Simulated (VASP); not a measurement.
# LaN (Pm-3m) in VASP: further runs

LaN is run at these levels: r2SCAN, PBE; tasks: relaxation of cell and atoms, single point.

All numbers are computed with VASP 6.6.1; they aren't measurements. Logs are shortened: lines on timing, memory, paths and dates and some standing lists are left out, and cuts for length are marked.

## 1. The cell of the first run

The structure is cubic, space group Pm-3m (No. 221). The conventional cell has a = 3.171 Å, b = 3.171 Å, c = 3.171 Å, α = 90.00°, β = 90.00°, γ = 90.00°. Within 3.6 Å of La (site symmetry m-3m) lie 8 N at 2.75 Å and 6 La at 3.17 Å. N (site symmetry m-3m) has 8 La at 2.75 Å and 6 N at 3.17 Å within 3.6 Å.

## 2. Relaxation of cell and atoms, r2SCAN

Input file POSCAR:

```
LaN
1.0
    3.1713107258      0.0000000000      0.0000000000
    0.0000000000      3.1713107258      0.0000000000
    0.0000000000      0.0000000000      3.1713107258
La N
1 1
Direct
    0.0000000000      0.0000000000      0.0000000000
    0.5000000000      0.5000000000      0.5000000000
```

Input file INCAR.step1:

```
  PREC = Accurate
  ENCUT = 660
  ISMEAR = -1
  SIGMA = 0.02
  LREAL = F
  LASPH = T
  NELM = 200
  GGA = PE
  ALGO = Normal
  EDIFF = 1E-5
  LWAVE = T
  LCHARG = F
  GGA_COMPAT = F
  IBRION = 2
  ISIF = 3
  EDIFFG = -0.005
  NELMIN = 4
  NSW = 100
  LMAXMIX = 6
```

Input file INCAR.step2:

```
  PREC = Accurate
  ENCUT = 660
  EDIFF = 1E-7
  ISMEAR = -1
  SIGMA = 0.02
  LREAL = F
  LASPH = T
  NELM = 200
  ALGO = Normal
  ISIF = 3
  LWAVE = F
  LCHARG = F
  METAGGA = R2SCAN
  LMIXTAU = T
  IBRION = 2
  NSW = 80
  EDIFFG = -0.005
  ISTART = 1
  GGA_COMPAT = F
  NELMIN = 4
  LMAXMIX = 6
```

Input file KPOINTS:

```
regular mesh
0
Gamma
  8 8 8
```

Potentials or basis: VASP PAW PBE potentials, release 64 (La, N).

Command:

```sh
$ cat potpaw_PBE.64/La/POTCAR potpaw_PBE.64/N/POTCAR > POTCAR
$ cp INCAR.step1 INCAR
$ mpirun -np 1 vasp_std > vasp.out
$ cp INCAR.step2 INCAR
$ mpirun -np 1 vasp_std > vasp.out
```

OUTCAR:

```text
PREC = Accurate
   ENCUT = 660
   EDIFF = 1E-7
   ISMEAR = -1
   LREAL = F
   LASPH = T
   NELM = 200
   ISIF = 3
   METAGGA = R2SCAN
   IBRION = 2
   NSW = 80
   EDIFFG = -0.005
   ISTART = 1
   NELMIN = 4

 ion  position               nearest neighbor table
   1  0.000  0.000  0.000-
   2  0.500  0.500  0.500-

  LATTYP: Found a simple cubic cell.
 ALAT       =     3.1713107258

  Lattice vectors:

 A1 = (   3.1713107258,   0.0000000000,   0.0000000000)
 A2 = (   0.0000000000,   3.1713107258,   0.0000000000)
 A3 = (   0.0000000000,   0.0000000000,   3.1713107258)

Analysis of symmetry for initial positions (statically):
=====================================================================
 Subroutine PRICEL returns:
 Original cell was already a primitive cell.

 Routine SETGRP: Setting up the symmetry group for a
 simple cubic supercell.

 Subroutine GETGRP returns: Found 48 space group operations
 (whereof 48 operations were pure point group operations)
 out of a pool of 48 trial point group operations.

The static configuration has the point symmetry O_h .

Analysis of symmetry for dynamics (positions and initial velocities):
=====================================================================
 Subroutine PRICEL returns:
 Original cell was already a primitive cell.

 Routine SETGRP: Setting up the symmetry group for a
 simple cubic supercell.

 Subroutine GETGRP returns: Found 48 space group operations
 (whereof 48 operations were pure point group operations)
 out of a pool of 48 trial point group operations.

The dynamic configuration has the point symmetry O_h .

 Subroutine INISYM returns: Found 48 space group operations
 (whereof 48 operations are pure point group operations),
 and found     1 'primitive' translations

----------------------------------------------------------------------------------------

                                     Primitive cell

  volume of cell :      31.8945

  direct lattice vectors                    reciprocal lattice vectors
     3.171310726  0.000000000  0.000000000     0.315327032  0.000000000  0.000000000
     0.000000000  3.171310726  0.000000000     0.000000000  0.315327032  0.000000000
     0.000000000  0.000000000  3.171310726     0.000000000  0.000000000  0.315327032

  length of vectors
     3.171310726  3.171310726  3.171310726     0.315327032  0.315327032  0.315327032

  position of ions in fractional coordinates (direct lattice)
     0.000000000  0.000000000  0.000000000
     0.500000000  0.500000000  0.500000000

  ion indices of the primitive-cell ions
   primitive index   ion index
                 1           1
                 2           2

----------------------------------------------------------------------------------------

 KPOINTS: regular mesh

Automatic generation of k-mesh.
 Grid dimensions read from file:
 generate k-points for:    8    8    8

 Generating k-lattice:

  Cartesian coordinates                     Fractional coordinates (reciprocal lattice)
     0.039415879  0.000000000  0.000000000     0.125000000  0.000000000  0.000000000
     0.000000000  0.039415879  0.000000000     0.000000000  0.125000000  0.000000000
     0.000000000  0.000000000  0.039415879     0.000000000  0.000000000  0.125000000

  Length of vectors
     0.039415879  0.039415879  0.039415879

  Shift w.r.t. Gamma in fractional coordinates (k-lattice)
     0.000000000  0.000000000  0.000000000

 Subroutine IBZKPT returns following result:
 ===========================================

 Found     35 irreducible k-points:

 Following reciprocal coordinates:
            Coordinates               Weight
  0.000000  0.000000  0.000000      1.000000
  0.125000  0.000000  0.000000      6.000000
  0.250000  0.000000  0.000000      6.000000
  0.375000  0.000000  0.000000      6.000000
  0.500000  0.000000  0.000000      3.000000
  0.125000  0.125000  0.000000     12.000000
[... 16 lines left out ...]
  0.375000  0.375000  0.125000     24.000000
  0.500000  0.375000  0.125000     24.000000
 [... further k-points ...]
   k-points           NKPTS =     35   k-points in BZ     NKDIM =     35   number of bands    NBANDS=     12
   number of dos      NEDOS =    301   number of ions     NIONS =      2
   total plane-waves  NPLWV =  21952
   dimension x,y,z NGX =    28 NGY =   28 NGZ =   28
   dimension x,y,z NGXF=    56 NGYF=   56 NGZF=   56
   ions per type =               1   1
   NGX,Y,Z   is equivalent  to a cutoff of  14.68, 14.68, 14.68 a.u.
   NGXF,Y,Z  is equivalent  to a cutoff of  29.36, 29.36, 29.36 a.u.
 SYSTEM =  unknown system
   PREC   = accura    normal or accurate (medium, high low for compatibility)
   ISTART =      1    job   : 0-new  1-cont  2-samecut
   ICHARG =      0    charge: 1-file 2-atom 10-const
   ISPIN  =      1    spin polarized calculation?
   LNONCOLLINEAR =      F non collinear calculations
   LSORBIT =      F    spin-orbit coupling
   LASPH  =      T    aspherical Exc in radial PAW
   ENCUT  =  660.0 eV  48.51 Ry    6.96 a.u.   6.64  6.64  6.64*2*pi/ulx,y,z
   NELM   =    200;   NELMIN=  4; NELMDL=  0     # of ELM steps
   EDIFF  = 0.1E-06   stopping-criterion for ELM
   LREAL  =      F    real-space projection
   EDIFFG = -.5E-02   stopping-criterion for IOM
   NSW    =     80    number of steps for IOM
   IBRION =      2    ionic relax: 0-MD 1-quasi-New 2-CG
   NFREE  =      1    steps in history (QN), initial steepest desc. (CG)
   ISIF   =      3    stress and relaxation
   ISYM   =      2    0-nonsym 1-usesym 2-fastsym
   POTIM  = 0.5000    time-step for ionic-motion
   TEBEG  =    0.0;   TEEND  =   0.0 temperature during run
   PSTRESS=    0.0 pullay stress
   NELECT =      16.0000    total number of electrons
   NUPDOWN=      -1.0000    fix difference up-down
   EMIN   =  10.00;   EMAX   =-10.00  energy-range for DOS
   EFERMI =   0.00;   METHOD = LEGACY
   ISMEAR =    -1;   SIGMA  =   0.02  broadening in eV -4-tet -1-fermi 0-gaus
   EFERMI_NEDOS =   21; number of points for ismear=-14 and -15
   IALGO  =     38    algorithm
   IMIX   =      4    mixing-type and parameters
     AMIX     =   0.40;   BMIX     =  1.00
     AMIX_MAG =   1.60;   BMIX_MAG =  1.00
  volume/ion in A,a.u.               =      15.95       107.62
  Fermi-wavevector in a.u.,A,eV,Ry     =   1.300797  2.458149 23.022031  1.692072
  Thomas-Fermi vector in A             =   2.431972
   LORBIT       =      0    0 simple, 1 ext, 2 COOP (PROOUT), +10 PAW based schemes
   METAGGA = R2SCAN    functional components
   LHFCALC =     F    Hartree Fock is set to
   AEXX    =    0.0000 exact exchange contribution
   IVDW    =     0    specifies the selected vdW correction
   LEPSILON=     F    determine dielectric tensor
   LRPA    =     F    only Hartree local field effects (RPA)
 conjugate gradient relaxation of ions
 non-spin polarized calculation
  energy-cutoff  :      660.00
  volume of cell :       31.89
 maximum number of plane-waves:      1245
 NGX is ok and might be reduce to    28
   NGX = 13   NGY = 13   NGZ = 13

--------------------------------------- Ionic step        1  -------------------------------------------

 number of electron      15.9999999 magnetization

 Free energy of the ion-electron system (eV)
  ---------------------------------------------------
  ext. energy  EPLUGINS =         0.00000000
  ---------------------------------------------------
  free energy    TOTEN  =       -40.83522411 eV

  energy without entropy =      -40.83456796  energy(sigma->0) =      -40.83489604

------------------------ aborting loop because EDIFF is reached ----------------------------------------

  FORCE on cell =-STRESS in cart. coord.  units (eV):
  Direction    XX          YY          ZZ          XY          YZ          ZX
  --------------------------------------------------------------------------------------
  -------------------------------------------------------------------------------------
  Total       -0.1988742     -0.1988742     -0.1988742      0.0000000     -0.0000000      0.0000000
  in kB       -9.9901651     -9.9901651     -9.9901651      0.0000000     -0.0000000      0.0000000
  external PRESSURE =      -9.9901651 kB  Pullay stress =       0.0000000 kB
[... 57 lines left out ...]
  energy  without entropy=      -40.8347134466  energy(sigma->0) =      -40.83504576

--------------------------------------- Ionic step        3  -------------------------------------------

 number of electron      15.9999999 magnetization

 Free energy of the ion-electron system (eV)
  ---------------------------------------------------
  ext. energy  EPLUGINS =         0.00000000
  ---------------------------------------------------
  free energy    TOTEN  =       -40.83599884 eV

  energy without entropy =      -40.83533923  energy(sigma->0) =      -40.83566903

 E-fermi :  10.1364     XC(G=0): -12.2612

 val. band max:       10.1297192677   @ k =   0.1250   0.0000   0.0000
 cond. band min:      10.2455869839   @ k =   0.2500   0.0000   0.0000
 fundamental gap:      0.1158677161
 Fermi energy:        10.1363764194

 k-point     1 :       0.0000    0.0000    0.0000
  band No.  band energies     occupation
      1     -23.2961      2.00000
      2      -5.1343      2.00000
      3      -5.1343      2.00000
      4      -5.1343      2.00000
      5      -3.0883      2.00000
      6       9.7835      2.00000
      7       9.7835      2.00000
      8      10.3059      0.00042
      9      10.3059      0.00042
     10      10.3059      0.00042
     11      13.7206      0.00000
     12      13.7206      0.00000
[... 331 lines left out ...]
 k-point    24 :       0.5000    0.3750    0.1250
  band No.  band energies     occupation
      1     -22.4804      2.00000
      2      -7.5722      2.00000
      3      -7.0456      2.00000
      4      -4.9305      2.00000
      5      -2.5480      2.00000
      6       8.0034      2.00000
      7       8.3235      2.00000
      8       9.4602      2.00000
      9      12.8414      0.00000
     10      13.6290      0.00000
     11      13.6337      0.00000
     12      14.0029      0.00000

 [... further k-points ...]
[... 5 lines left out ...]
  --------------------------------------------------------------------------------------
  -------------------------------------------------------------------------------------
  Total        0.0068676      0.0068676      0.0068676      0.0000000      0.0000000     -0.0000000
  in kB        0.3476522      0.3476522      0.3476522      0.0000000      0.0000000     -0.0000000
  external PRESSURE =       0.3476522 kB  Pullay stress =       0.0000000 kB
[... 17 lines left out ...]
  FREE ENERGIE OF THE ION-ELECTRON SYSTEM (eV)
  ---------------------------------------------------
  free  energy   TOTEN  =       -40.8359988367 eV

  energy  without entropy=      -40.8353392274  energy(sigma->0) =      -40.83566903

 reached required accuracy - stopping structural energy minimisation
```

Wall time 3 min (1 thread of Intel Xeon 6975P-C (Granite Rapids), shared host); peak memory 0.19 GiB.

Results:

| Property | Result |
| --- | --- |
| Free energy | -40.8360 eV |
| Relaxed volume | 15.82 Å³/atom |
| Relaxed cell | a = 3.163 Å, b = 3.163 Å, c = 3.163 Å, α = 90.00°, β = 90.00°, γ = 90.00° |
| Space group after relaxing (to 0.1 Å) | Pm-3m (No. 221) |
| Energy gained by relaxing | 0.4 meV/atom |
| Ionic steps | 3 |
| Pressure after relaxing | 0.0 GPa |
| Band gap on the k mesh | zero (bands 8 and 9 overlap by 0.18 eV) |

The path:
| step | energy change (eV) | largest force (eV/Å) | pressure (GPa) | volume (Å³) |
| --- | --- | --- | --- | --- |
| 1 | 0.0000 | 0.0000 | -1.00 | 31.89 |
| 2 | -0.0002 | 0.0000 | 0.96 | 31.44 |
| 3 | -0.0008 | 0.0000 | 0.03 | 31.65 |

Final structure:
```xyz
2
Lattice="3.1632 0.0000 0.0000 0.0000 3.1632 0.0000 0.0000 0.0000 3.1632" Properties=species:S:1:pos:R:3 pbc="T T T"
La    0.0000    0.0000    0.0000
N     1.5816    1.5816    1.5816
```

Caveat: the PAW data sets were made with another functional, which shifts forces and pressure a little; spin-orbit coupling is left out, which moves the levels of the heavy elements.

## 3. Single point, PBE, non-collinear spin, zero start, spin-orbit coupling

This run uses another cell than the first one, of 15.87 Å³/atom.

Input file INCAR:

```
ALGO = Normal ; EDIFF = 1E-6
ENCUT = 600 ; GGA = PE
GGA_COMPAT = False ; ISIF = 2
ISMEAR = -1 ; LASPH = True
LCHARG = True ; LMAXMIX = 6
LNONCOLLINEAR = True ; LORBIT = 11
LORBMOM = True ; LREAL = False
LSORBIT = True ; LVHAR = True
LWAVE = False ; MAGMOM = 0 0 0 0 0 0
NBANDS = 28 ; NELM = 200
PREC = Accurate ; SIGMA = 0.02
```

Input file KPOINTS:

```
k-points
0
Gamma
  8 8 8
```

Input file POSCAR:

```
LaN
1.0
    3.1661152828      0.0000000000      0.0000000000
    0.0000000000      3.1661152828      0.0000000000
    0.0000000000      0.0000000000      3.1661152828
La N
1 1
Direct
    0.0000000000      0.0000000000      0.0000000000
    0.5000000000      0.5000000000      0.5000000000
```

Potentials or basis: VASP PAW PBE potentials, release 64 (La, N).

Command:

```sh
$ cat potpaw_PBE.64/La/POTCAR potpaw_PBE.64/N/POTCAR > POTCAR
$ mpirun -np 1 vasp_ncl > vasp.out
```

Run time: 97 s. Hardware: 1 thread of Intel Xeon 6975P-C (Granite Rapids), shared host; peak memory 0.28 GiB.

The run converged. Its results:

| Property | Result |
| --- | --- |
| Free energy | -14.9654 eV |
| Pressure | 0.3 GPa |
| Net moment | 0.00 μB per cell |
| Valence electrons inside the program's atomic spheres | La 8.70; N 3.57 |

Moments on the atoms (μB; x, y, z):
```
La  0.00 0.00 0.00
N   0.00 0.00 0.00
```
